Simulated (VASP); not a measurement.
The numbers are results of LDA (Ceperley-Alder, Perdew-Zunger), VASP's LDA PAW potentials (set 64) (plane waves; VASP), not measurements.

VASP ran on this input.

### INCAR
```
# general
SYSTEM  = MnPd
PREC    = Accurate
ENCUT   = 300
LREAL   = .FALSE.
LASPH   = .TRUE.

# electronic loop
EDIFF   = 1E-6
NELM    = 100
ALGO    = Normal
LMAXMIX = 4

# smearing
ISMEAR  = -1
SIGMA   = 0.1

# spin
ISPIN   = 2

# ions
ISIF    = 2

# output
LWAVE   = .FALSE.
LCHARG  = .FALSE.
LORBIT  = 11
```

**POSCAR**
```
MnPd
1
    3.0010700000     0.0000000000     0.0000000000
    0.0000000000     3.0010700000     0.0000000000
    0.0000000000     0.0000000000     3.3434800000
Mn Pd
1 1
Direct
  0.0000000000   0.0000000000   0.0000000000
  0.5000000000   0.5000000000   0.5000000000
```

### KPOINTS
```
Automatic mesh
0
Gamma
9 9 8
0 0 0
```

POTCAR, in this order: Mn_pv Pd (LDA.64 set). Program: vasp_std. The INCAR's line for the spin-polarised start is left out here.

What VASP printed:

OUTCAR:
```
 ion  position               nearest neighbor table
   1  0.000  0.000  0.000-   2 2.70   2 2.70   2 2.70   2 2.70   2 2.70   2 2.70   2 2.70   2 2.70
  LATTYP: Found a simple tetragonal cell.
 ALAT       =     3.0010700000
 C/A-ratio  =     1.1140959724
 Subroutine PRICEL returns:
 Original cell was already a primitive cell.
 Subroutine GETGRP returns: Found 16 space group operations
The static configuration has the point symmetry D_4h.
The dynamic configuration has the point symmetry D_4h.
The overall configuration has the point symmetry D_4h.
 Subroutine INISYM returns: Found 16 space group operations
 Subroutine IBZKPT returns following result:
 Found     75 irreducible k-points:

 Following reciprocal coordinates:
            Coordinates               Weight
  0.000000  0.000000  0.000000      1.000000
  0.111111  0.000000  0.000000      4.000000
  0.222222  0.000000  0.000000      4.000000
  0.333333  0.000000  0.000000      4.000000
  0.444444  0.000000  0.000000      4.000000
  0.111111  0.111111  0.000000      4.000000
  0.222222  0.111111  0.000000      8.000000
  0.333333  0.111111  0.000000      8.000000
  0.444444  0.111111  0.000000      8.000000
  0.222222  0.222222  0.000000      4.000000
  0.333333  0.222222  0.000000      8.000000
  0.444444  0.222222  0.000000      8.000000
  0.333333  0.333333  0.000000      4.000000
  0.444444  0.333333  0.000000      8.000000
  0.444444  0.444444  0.000000      4.000000
  0.000000  0.000000  0.125000      2.000000
  0.111111  0.000000  0.125000      8.000000
  0.222222  0.000000  0.125000      8.000000
  0.333333  0.000000  0.125000      8.000000
  0.444444  0.000000  0.125000      8.000000
  0.111111  0.111111  0.125000      8.000000
  0.222222  0.111111  0.125000     16.000000
  0.333333  0.111111  0.125000     16.000000
  0.444444  0.111111  0.125000     16.000000
  0.222222  0.222222  0.125000      8.000000
  0.333333  0.222222  0.125000     16.000000
  0.444444  0.222222  0.125000     16.000000
  0.333333  0.333333  0.125000      8.000000
  0.444444  0.333333  0.125000     16.000000
  0.444444  0.444444  0.125000      8.000000
  0.000000  0.000000  0.250000      2.000000
  0.111111  0.000000  0.250000      8.000000
  0.222222  0.000000  0.250000      8.000000
  0.333333  0.000000  0.250000      8.000000
  0.444444  0.000000  0.250000      8.000000
  0.111111  0.111111  0.250000      8.000000
  0.222222  0.111111  0.250000     16.000000
  0.333333  0.111111  0.250000     16.000000
  0.444444  0.111111  0.250000     16.000000
  0.222222  0.222222  0.250000      8.000000
   k-points           NKPTS =     75   k-points in BZ     NKDIM =     75   number of bands    NBANDS=     17
   number of dos      NEDOS =    301   number of ions     NIONS =      2
   total plane-waves  NPLWV =   6480
   dimension x,y,z NGX =    18 NGY =   18 NGZ =   20
   dimension x,y,z NGXF=    36 NGYF=   36 NGZF=   40
   ions per type =               1   1
   PREC   = accura    normal or accurate (medium, high low for compatibility)
   ISTART =      0    job   : 0-new  1-cont  2-samecut
   ICHARG =      2    charge: 1-file 2-atom 10-const
   ISPIN  =      2    spin polarized calculation?
   LNONCOLLINEAR =      F non collinear calculations
   LSORBIT =      F    spin-orbit coupling
   INIWAV =      1    electr: 0-lowe 1-rand  2-diag
   ENCUT  =  300.0 eV  22.05 Ry    4.70 a.u.   4.24  4.24  4.72*2*pi/ulx,y,z
   NELM   =    100;   NELMIN=  2; NELMDL= -5     # of ELM steps
   EDIFF  = 0.1E-05   stopping-criterion for ELM
   LREAL  =      F    real-space projection
   NLSPLINE    = F    spline interpolate recip. space projectors
...
```

### OSZICAR
```
       N       E                     dE             d eps       ncg     rms          rms(c)
DAV:   1     0.118677812897E+03    0.11868E+03   -0.97857E+03  5679   0.104E+03
DAV:   2    -0.143754491764E+02   -0.13305E+03   -0.12948E+03  5196   0.296E+02
DAV:   3    -0.177250977439E+02   -0.33496E+01   -0.33263E+01  5581   0.556E+01
DAV:   4    -0.177594738449E+02   -0.34376E-01   -0.34372E-01  5611   0.530E+00
DAV:   5    -0.177602084931E+02   -0.73465E-03   -0.73464E-03  5603   0.812E-01    0.138E+01
DAV:   6    -0.199828858426E+02   -0.22227E+01   -0.46802E+01  5298   0.610E+01    0.283E+01
DAV:   7    -0.161407194085E+02    0.38422E+01   -0.32191E+01  5347   0.598E+01    0.790E+00
DAV:   8    -0.162403713643E+02   -0.99652E-01   -0.74677E-01  5235   0.877E+00    0.415E+00
DAV:   9    -0.162501268073E+02   -0.97554E-02   -0.15911E-01  5283   0.414E+00    0.197E+00
DAV:  10    -0.162389641290E+02    0.11163E-01   -0.34924E-02  5525   0.184E+00    0.991E-01
DAV:  11    -0.162386809901E+02    0.28314E-03   -0.81818E-03  5316   0.773E-01    0.276E-01
DAV:  12    -0.162389247037E+02   -0.24371E-03   -0.52905E-04  5356   0.253E-01    0.107E-01
DAV:  13    -0.162389385756E+02   -0.13872E-04   -0.92524E-05  5363   0.964E-02    0.352E-02
DAV:  14    -0.162389361662E+02    0.24094E-05   -0.12899E-05  5332   0.463E-02    0.186E-02
DAV:  15    -0.162389366849E+02   -0.51872E-06   -0.19210E-06  3415   0.131E-02
   1 F= -.16238937E+02 E0= -.16219859E+02  d E =-.381561E-01  mag=     4.3980
```

**OUTCAR**
```
------------------------ aborting loop because EDIFF is reached ----------------------------------------
  FORCE on cell =-STRESS in cart. coord.  units (eV):
  Direction    XX          YY          ZZ          XY          YZ          ZX
  --------------------------------------------------------------------------------------
  Total       -2.3316284     -2.3316284     -2.2656331      0.0000000      0.0000000      0.0000000
  in kB     -124.0563316   -124.0563316   -120.5449956      0.0000000      0.0000000      0.0000000
  external PRESSURE =    -122.8858863 kB  Pullay stress =       0.0000000 kB
  volume of cell :       30.11
      direct lattice vectors                 reciprocal lattice vectors
     3.001070000  0.000000000  0.000000000     0.333214487  0.000000000  0.000000000
     0.000000000  3.001070000  0.000000000     0.000000000  0.333214487  0.000000000
     0.000000000  0.000000000  3.343480000     0.000000000  0.000000000  0.299089571
  FREE ENERGIE OF THE ION-ELECTRON SYSTEM (eV)
  ---------------------------------------------------
  free  energy   TOTEN  =       -16.2389366849 eV

  energy  without entropy=      -16.2007806054  energy(sigma->0) =      -16.21985865

 total charge

# of ion       s       p       d       tot
------------------------------------------
    1        0.318   6.225   4.937  11.481
    2        0.527   0.483   8.470   9.480
--------------------------------------------------
tot          0.846   6.708  13.407  20.961

 magnetization (x)

# of ion       s       p       d       tot
------------------------------------------
    1        0.019   0.020   3.782   3.821
    2       -0.026   0.008   0.394   0.376
--------------------------------------------------
tot         -0.007   0.028   4.176   4.198
```
(Selected blocks of OUTCAR.)

At this cut-off the stress carries a Pulay error, which pulls relaxed volumes low. The run has a spin-polarised start. Mn was started at 4 μB and Pd at 0. With one Mn atom in the cell, all Mn moments are held parallel (ferromagnetic), so the antiferromagnetic order that real MnPd has could not form in this run.

The structure comes from a computed database's MnPd entry; how it stands against other phases isn't given here. The cell was not relaxed at this level.
